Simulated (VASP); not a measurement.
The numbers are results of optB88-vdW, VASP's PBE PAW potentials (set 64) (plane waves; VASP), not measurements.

VASP input:

**POSCAR**
```
Mg3Sb2
1
    2.2912378602    -3.9685405472     0.0000000000
    2.2912378602     3.9685405472     0.0000000000
    0.0000000000     0.0000000000     7.2716587536
Mg Sb
3 2
Direct
  0.0000000000   0.0000000000   0.0000000000
  0.3333330000   0.6666670000   0.6325152911
  0.6666670000   0.3333330000   0.3674847089
  0.3333330000   0.6666670000   0.2270917473
  0.6666670000   0.3333330000   0.7729082527
```

KPOINTS:
```
kpoints
0
G
  6 6 3
```

### INCAR
```
! general
SYSTEM   = Mg3Sb2
PREC     = Accurate
ENCUT    = 520
LREAL    = .False.
LASPH    = .True.

! electronic loop
EDIFF    = 1E-7
NELM     = 100
ALGO     = Normal
LMAXMIX  = 4

! smearing
ISMEAR   = 0
SIGMA    = 0.05

! functional
GGA      = BO
LUSE_VDW = .True.
AGGAC    = 0.0
PARAM1   = 0.1833333333
PARAM2   = 0.22

! ions
IBRION   = 2
NSW      = 30
ISIF     = 4
EDIFFG   = -0.01

! output
LWAVE    = .False.
LCHARG   = .False.
```

POTCAR, in this order: Mg Sb (PBE.64 set). Program: vasp_std.

Q: Predict the energy per atom (σ→0).

A: 
```yaml
energy per atom (σ→0): -1.245 eV/atom
```

### OSZICAR
```
...
DAV:   2    -0.622685295329E+01   -0.28043E-06   -0.25377E-06   496   0.112E-02    0.103E-03
DAV:   3    -0.622685297377E+01   -0.20481E-07   -0.69051E-08   260   0.219E-03
   5 F= -.62268530E+01 E0= -.62268529E+01  d E =-.290947E-04
       N       E                     dE             d eps       ncg     rms          rms(c)
DAV:   1    -0.622687356302E+01   -0.20610E-04   -0.10917E-04   408   0.766E-02    0.249E-03
DAV:   2    -0.622687390262E+01   -0.33960E-06   -0.28125E-06   500   0.118E-02    0.114E-03
DAV:   3    -0.622687394083E+01   -0.38202E-07   -0.80706E-08   264   0.238E-03
   6 F= -.62268739E+01 E0= -.62268739E+01  d E =-.500617E-04
```

The compound is Mg3Sb2 in the a-la2o3 structure. This run relaxes it. Symmetry was kept, so distortions that lower it aren't found.
